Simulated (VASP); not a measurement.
# Mo2SeS3 (Pmn2_1) in VASP: single point with PBE+D3(BJ)

Aim: the single point of Mo2SeS3 with PBE+D3(BJ).

Program: VASP 6.6.1. These are calculated values, not measurements. Logs are shortened: lines on timing, memory, paths and dates and some standing lists are left out, and cuts for length are marked.

### 1 The cell of the first run

It takes space group Pmn2_1 (No. 31, orthorhombic). The conventional cell has a = 3.181 Å, b = 5.504 Å, c = 12.279 Å, α = 90.00°, β = 90.00°, γ = 90.00°. Mo (site symmetry m) has 4 S at 2.40 Å and 2 Se at 2.52 Å and 6 Mo at 3.15 to 3.20 Å within 3.3 Å. Within 3.3 Å of Mo (site symmetry m) lie 5 S at 2.40 to 2.41 Å and 1 Se at 2.53 Å and 6 Mo at 3.15 to 3.20 Å. Within 3.5 Å of Se (site symmetry m) lie 3 Mo at 2.52 to 2.53 Å and 2 Se at 3.18 Å and 8 S at 3.18 to 3.42 Å. S (site symmetry m) has 3 Mo at 2.40 Å and 3 S at 3.12 to 3.18 Å and 4 Se at 3.18 Å within 3.2 Å. S (site symmetry m) has 3 Mo at 2.40 Å and 7 S at 3.17 to 3.56 Å and 3 Se at 3.25 to 3.42 Å within 3.6 Å. Within 3.2 Å of S (site symmetry m) lie 3 Mo at 2.40 to 2.41 Å and 7 S at 3.12 to 3.19 Å.

### 2 Single point, PBE+D3(BJ)

The input, INCAR:

```
  PREC = Accurate
  ENCUT = 500
  EDIFF = 1E-6
  ISMEAR = 0
  SIGMA = 0.02
  LREAL = False
  LASPH = True
  NELM = 120
  ALGO = Normal
  ISIF = 2
  LWAVE = False
  LCHARG = True
  GGA = PE
  IVDW = 12
  LELF = True
  LVHAR = True
  NBANDS = 64
  GGA_COMPAT = False
```

The input, KPOINTS:

```
Automatic mesh
0
Gamma
  6 6 1
```

The input, POSCAR:

```
Mo2SeS3
1.0
    6.3569248096     -0.0026368054      0.0000000000
   -1.5903729752      2.7546067931      0.0000000000
    0.0000000000      0.0000000000     12.2790626004
Mo Se S
4 2 6
Direct
    0.1628962017      0.6628962017      0.2526257823
    0.6684418786      0.6684418786      0.2522789299
    0.3371037983      0.3371037983      0.7526257823
    0.8315581214      0.3315581214      0.7522789299
    0.1678221760      0.6678221760      0.6123588324
    0.3321778240      0.3321778240      0.1123588324
    0.6674756783      0.6674756783      0.6256130428
    0.8325243217      0.3325243217      0.1256130428
    0.1666649962      0.6666649962      0.8772894872
    0.6688531542      0.6688531542      0.8798339254
    0.3333350038      0.3333350038      0.3772894872
    0.8311468458      0.3311468458      0.3798339254
```

Potentials or basis: VASP PAW PBE potentials, release 64 (Mo_sv, Se, S).

Launch:

```bash
$ cat potpaw_PBE.64/Mo_sv/POTCAR potpaw_PBE.64/Se/POTCAR potpaw_PBE.64/S/POTCAR > POTCAR
$ mpirun -np 1 vasp_std > vasp.out
```

OUTCAR:

```text
PREC = Accurate
   ENCUT = 500
   EDIFF = 1E-6
   ISMEAR = 0
   LREAL = False
   LASPH = True
   NELM = 120
   ISIF = 2
   GGA = PE
   IVDW = 12
 IVDW          = 12

 ion  position               nearest neighbor table
   1  0.163  0.663  0.253-   8 2.40  11 2.40  11 2.40  12 2.40   6 2.52   6 2.52   2 3.15   2 3.15
                             2 3.20   2 3.20
   2  0.668  0.668  0.252-  11 2.40   8 2.40   8 2.40  12 2.41  12 2.41   6 2.53   1 3.15   1 3.15
                             1 3.20   1 3.20
   3  0.337  0.337  0.753-   7 2.40   9 2.40   9 2.40  10 2.40   5 2.52   5 2.52   4 3.15   4 3.15
                             4 3.20   4 3.20
   4  0.832  0.332  0.752-   9 2.40   7 2.40   7 2.40  10 2.41  10 2.41   5 2.53   3 3.15   3 3.15
                             3 3.20   3 3.20
   5  0.168  0.668  0.612-   3 2.52   3 2.52   4 2.53
   6  0.332  0.332  0.112-   1 2.52   1 2.52   2 2.53
   7  0.667  0.667  0.626-   3 2.40   4 2.40   4 2.40
   8  0.833  0.333  0.126-   1 2.40   2 2.40   2 2.40
   9  0.167  0.667  0.877-   3 2.40   3 2.40   4 2.40
  10  0.669  0.669  0.880-   3 2.40   4 2.41   4 2.41
  11  0.333  0.333  0.377-   1 2.40   1 2.40   2 2.40
  12  0.831  0.331  0.380-   1 2.40   2 2.41   2 2.41

  Warning from LATTYP: Monoclinic adjustment (A1->A3, A2->A1, A3->A2)!
  LATTYP: Found a simple orthorhombic cell.
 ALAT       =     3.1807459479
 B/A-ratio  =     1.7303928264
 C/A-ratio  =     3.8604348796

  Lattice vectors:

 A1 = (   1.5903729752,  -2.7546067931,   0.0000000000)
 A2 = (   4.7665518344,   2.7519699877,   0.0000000000)
 A3 = (   0.0000000000,   0.0000000000,  12.2790626004)

Analysis of symmetry for initial positions (statically):
=====================================================================
 Subroutine PRICEL returns:
 Original cell was already a primitive cell.

 Routine SETGRP: Setting up the symmetry group for a
 simple orthorhombic supercell.

 Subroutine GETGRP returns: Found  4 space group operations
 (whereof  2 operations were pure point group operations)
 out of a pool of  8 trial point group operations.

The static configuration has the point symmetry C_1h.
 The point group associated with its full space group is C_2v.

Analysis of symmetry for dynamics (positions and initial velocities):
=====================================================================
 Subroutine PRICEL returns:
 Original cell was already a primitive cell.

 Routine SETGRP: Setting up the symmetry group for a
 simple orthorhombic supercell.

 Subroutine GETGRP returns: Found  4 space group operations
 (whereof  2 operations were pure point group operations)
 out of a pool of  8 trial point group operations.

The dynamic configuration has the point symmetry C_1h.
 The point group associated with its full space group is C_2v.

 Subroutine INISYM returns: Found  4 space group operations
 (whereof  2 operations are pure point group operations),
 and found     1 'primitive' translations

----------------------------------------------------------------------------------------

                                     Primitive cell

  volume of cell :     214.9651

  direct lattice vectors                    reciprocal lattice vectors
     6.356924810 -0.002636805  0.000000000     0.157346448  0.090844014  0.000000000
    -1.590372975  2.754606793  0.000000000     0.000150617  0.363115179  0.000000000
     0.000000000  0.000000000 12.279062600     0.000000000  0.000000000  0.081439441

  length of vectors
     6.356925356  3.180745948 12.279062600     0.181688028  0.363115210  0.081439441

  position of ions in fractional coordinates (direct lattice)
     0.162896202  0.662896202  0.252625782
     0.668441879  0.668441879  0.252278930
     0.337103798  0.337103798  0.752625782
     0.831558121  0.331558121  0.752278930
     0.167822176  0.667822176  0.612358832
     0.332177824  0.332177824  0.112358832
     0.667475678  0.667475678  0.625613043
     0.832524322  0.332524322  0.125613043
     0.166664996  0.666664996  0.877289487
     0.668853154  0.668853154  0.879833925
     0.333335004  0.333335004  0.377289487
     0.831146846  0.331146846  0.379833925

  ion indices of the primitive-cell ions
   primitive index   ion index
                 1           1
                 2           2
                 3           3
                 4           4
                 5           5
                 6           6
                 7           7
                 8           8
                 9           9
                10          10
                11          11
                12          12

----------------------------------------------------------------------------------------

 KPOINTS: Automatic mesh

Automatic generation of k-mesh.
 Grid dimensions read from file:
 generate k-points for:    6    6    1

 Generating k-lattice:

  Cartesian coordinates                     Fractional coordinates (reciprocal lattice)
     0.026224408  0.015140669  0.000000000     0.166666667  0.000000000  0.000000000
     0.000025103  0.060519196  0.000000000     0.000000000  0.166666667  0.000000000
     0.000000000  0.000000000  0.081439441     0.000000000  0.000000000  1.000000000

  Length of vectors
     0.030281338  0.060519202  0.081439441

  Shift w.r.t. Gamma in fractional coordinates (k-lattice)
     0.000000000  0.000000000  0.000000000

 Subroutine IBZKPT returns following result:
 ===========================================

 Found     16 irreducible k-points:

 Following reciprocal coordinates:
            Coordinates               Weight
  0.000000  0.000000  0.000000      1.000000
  0.166667 -0.000000  0.000000      2.000000
  0.333333  0.000000  0.000000      2.000000
  0.500000  0.000000  0.000000      1.000000
 -0.000000  0.166667  0.000000      4.000000
  0.166667  0.166667  0.000000      4.000000
[... 8 lines left out ...]
  0.333333  0.500000  0.000000      2.000000
  0.500000  0.500000  0.000000      1.000000
   k-points           NKPTS =     16   k-points in BZ     NKDIM =     16   number of bands    NBANDS=     64
   number of dos      NEDOS =    301   number of ions     NIONS =     12
   total plane-waves  NPLWV = 103680
   dimension x,y,z NGX =    48 NGY =   24 NGZ =   90
   dimension x,y,z NGXF=    96 NGYF=   48 NGZF=  180
   ions per type =               4   2   6
   NGX,Y,Z   is equivalent  to a cutoff of  12.55, 12.54, 12.19 a.u.
   NGXF,Y,Z  is equivalent  to a cutoff of  25.11, 25.09, 24.37 a.u.
 SYSTEM =  unknown system
   PREC   = accura    normal or accurate (medium, high low for compatibility)
   ISTART =      0    job   : 0-new  1-cont  2-samecut
   ICHARG =      2    charge: 1-file 2-atom 10-const
   ISPIN  =      1    spin polarized calculation?
   LNONCOLLINEAR =      F non collinear calculations
   LSORBIT =      F    spin-orbit coupling
   LASPH  =      T    aspherical Exc in radial PAW
   ENCUT  =  500.0 eV  36.75 Ry    6.06 a.u.  11.59  5.80 22.39*2*pi/ulx,y,z
   NELM   =    120;   NELMIN=  2; NELMDL= -5     # of ELM steps
   EDIFF  = 0.1E-05   stopping-criterion for ELM
   LREAL  =      F    real-space projection
   EDIFFG = 0.1E-04   stopping-criterion for IOM
   NSW    =      0    number of steps for IOM
   IBRION =     -1    ionic relax: 0-MD 1-quasi-New 2-CG
   NFREE  =      0    steps in history (QN), initial steepest desc. (CG)
   ISIF   =      2    stress and relaxation
   ISYM   =      2    0-nonsym 1-usesym 2-fastsym
   POTIM  = 0.5000    time-step for ionic-motion
   TEBEG  =    0.0;   TEEND  =   0.0 temperature during run
   PSTRESS=    0.0 pullay stress
   NELECT =     104.0000    total number of electrons
   NUPDOWN=      -1.0000    fix difference up-down
   EMIN   =  10.00;   EMAX   =-10.00  energy-range for DOS
   EFERMI =   0.00;   METHOD = LEGACY
   ISMEAR =     0;   SIGMA  =   0.02  broadening in eV -4-tet -1-fermi 0-gaus
   EFERMI_NEDOS =   21; number of points for ismear=-14 and -15
   IALGO  =     38    algorithm
   IMIX   =      4    mixing-type and parameters
     AMIX     =   0.40;   BMIX     =  1.00
     AMIX_MAG =   1.60;   BMIX_MAG =  1.00
  volume/ion in A,a.u.               =      17.91       120.89
  Fermi-wavevector in a.u.,A,eV,Ry     =   1.285178  2.428634 22.472508  1.651683
  Thomas-Fermi vector in A             =   2.417328
   LORBIT       =      0    0 simple, 1 ext, 2 COOP (PROOUT), +10 PAW based schemes
   GGA     = PE    functional components
   LHFCALC =     F    Hartree Fock is set to
   AEXX    =    0.0000 exact exchange contribution
   IVDW    =    12    specifies the selected vdW correction
   LEPSILON=     F    determine dielectric tensor
   LRPA    =     F    only Hartree local field effects (RPA)
 non-spin polarized calculation
 Gauss-broadening in eV      SIGMA  =   0.02
  energy-cutoff  :      500.00
  volume of cell :      214.97
 maximum number of plane-waves:      5478
 NGX is ok and might be reduce to    48
   NGX = 23   NGY = 11   NGZ = 45

 number of electron     104.0000011 magnetization

 Free energy of the ion-electron system (eV)
  ---------------------------------------------------
  ext. energy  EPLUGINS =         0.00000000
  ---------------------------------------------------
  free energy    TOTEN  =       -85.12838923 eV

  energy without entropy =      -85.12838923  energy(sigma->0) =      -85.12838923

 E-fermi :   7.8631     XC(G=0): -10.9584

 val. band max:        7.6208672724   @ k =   0.0000   0.0000   0.0000
 cond. band min:       8.3796519618   @ k =  -0.3333   0.3333   0.0000
 fundamental gap:      0.7587846893
 Fermi energy:         7.8630558286

 k-point     1 :       0.0000    0.0000    0.0000
  band No.  band energies     occupation
      1     -53.8372      2.00000
      2     -53.8372      2.00000
      3     -53.7862      2.00000
      4     -53.7862      2.00000
      5     -28.1439      2.00000
      6     -28.1439      2.00000
[... 56 lines left out ...]
     63      10.1613      0.00000
     64      10.2340      0.00000

 k-point     2 :       0.1667   -0.0000    0.0000
  band No.  band energies     occupation
      1     -53.8354      2.00000
      2     -53.8353      2.00000
      3     -53.7881      2.00000
      4     -53.7881      2.00000
      5     -28.1196      2.00000
      6     -28.1196      2.00000
[... 56 lines left out ...]
     63      10.0796      0.00000
     64      10.1539      0.00000

 k-point     3 :       0.3333    0.0000    0.0000
  band No.  band energies     occupation
      1     -53.8311      2.00000
      2     -53.8311      2.00000
      3     -53.7923      2.00000
      4     -53.7923      2.00000
      5     -28.0531      2.00000
      6     -28.0531      2.00000
[... 860 lines left out ...]
     63      10.6867      0.00000
     64      10.6867      0.00000

 k-point    16 :       0.5000    0.5000    0.0000
  band No.  band energies     occupation
      1     -53.8094      2.00000
      2     -53.8094      2.00000
      3     -53.7761      2.00000
      4     -53.7761      2.00000
      5     -28.1054      2.00000
      6     -28.1054      2.00000
[... 56 lines left out ...]
     63      10.4745      0.00000
     64      10.4745      0.00000

------------------------ aborting loop because EDIFF is reached ----------------------------------------

 Edisp (eV)   -5.37690

 E8    (eV) :    -2.2093

  FORCE on cell =-STRESS in cart. coord.  units (eV):
  Direction    XX          YY          ZZ          XY          YZ          ZX
  --------------------------------------------------------------------------------------
  -------------------------------------------------------------------------------------
  Total       0.01498     0.04852     0.63311    -0.02905    -0.00000    -0.00000
  in kB       0.11164     0.36163     4.71873    -0.21650    -0.00000    -0.00000
  external pressure =        1.73 kB  Pullay stress =        0.00 kB

 VOLUME and BASIS-vectors are now :
 -----------------------------------------------------------------------------
  energy-cutoff  :      500.00
  volume of cell :      214.97
      direct lattice vectors                 reciprocal lattice vectors
     6.356924810 -0.002636805  0.000000000     0.157346448  0.090844014  0.000000000
    -1.590372975  2.754606793  0.000000000     0.000150617  0.363115179  0.000000000
     0.000000000  0.000000000 12.279062600     0.000000000  0.000000000  0.081439441

 POSITION                                       TOTAL-FORCE (eV/Angst)
 -----------------------------------------------------------------------------------
     -0.01873      1.82559      3.10201        -0.013264     -0.007658      0.014761
      3.18616      1.83953      3.09775         0.014549      0.008400      0.008345
      1.60682      0.92770      9.24154         0.013264      0.007658      0.014761
      4.75885      0.91112      9.23728        -0.014549     -0.008400      0.008345
      0.00475      1.83914      7.51919        -0.001840     -0.001062      0.009640
      1.58334      0.91414      1.37966         0.001840      0.001062      0.009640
      3.18156      1.83687      7.68194         0.002848      0.001644      0.043752
      4.76346      0.91378      1.54241        -0.002848     -0.001644      0.043752
     -0.00077      1.83596     10.77229        -0.004422     -0.002553     -0.036339
      3.18812      1.84066     10.80354         0.005768      0.003330     -0.040159
      1.58886      0.91733      4.63276         0.004422      0.002553     -0.036339
      4.75689      0.90999      4.66400        -0.005768     -0.003330     -0.040159
 -----------------------------------------------------------------------------------
    total drift:                               -0.000000      0.000001      0.000000

  FREE ENERGIE OF THE ION-ELECTRON SYSTEM (eV)
  ---------------------------------------------------
  free  energy   TOTEN  =       -90.5052879474 eV

  energy  without entropy=      -90.5052879474  energy(sigma->0) =      -90.50528795
```

Run time: 5.1 min. Hardware: 1 thread of Oxide Virtual Turin-like, shared host; peak memory 0.38 GiB.

What came out:

| Quantity | Value |
| --- | --- |
| Free energy | -90.5053 eV |
| Pressure | 0.2 GPa |
| Largest force | 0.044 eV/Å |
| Band gap on the k mesh | 0.76 eV (least direct gap 1.31 eV) |
| Dispersion energy per atom | -0.448 eV |

Forces in eV/Å, atoms in the order of the input:
```
Mo  -0.013 -0.008  0.015
Mo   0.015  0.008  0.008
Mo   0.013  0.008  0.015
Mo  -0.015 -0.008  0.008
Se  -0.002 -0.001  0.010
Se   0.002  0.001  0.010
S    0.003  0.002  0.044
S   -0.003 -0.002  0.044
S   -0.004 -0.003 -0.036
S    0.006  0.003 -0.040
S    0.004  0.003 -0.036
S   -0.006 -0.003 -0.040
```

Levels at points of the mesh, in eV from the valence-band top:
```tsv
k point	band 49	band 50	band 51	band 52	band 53	band 54	band 55	band 56
(0.00, 0.00, 0.00)	-1.24	-1.22	-0.91	0.00	1.61	1.66	1.91	2.16
(0.50, 0.00, 0.00)	-1.50	-1.40	-1.35	-1.34	1.09	1.18	1.52	1.69
(0.00, 0.50, 0.00)	-1.30	-1.30	-1.26	-1.26	1.59	1.59	1.67	1.67
(0.50, 0.50, 0.00)	-1.20	-1.20	-1.05	-1.05	1.13	1.13	1.76	1.76
```

Caveat: the k points lie up to 0.51 Å⁻¹ apart. A k mesh can miss the band edges.
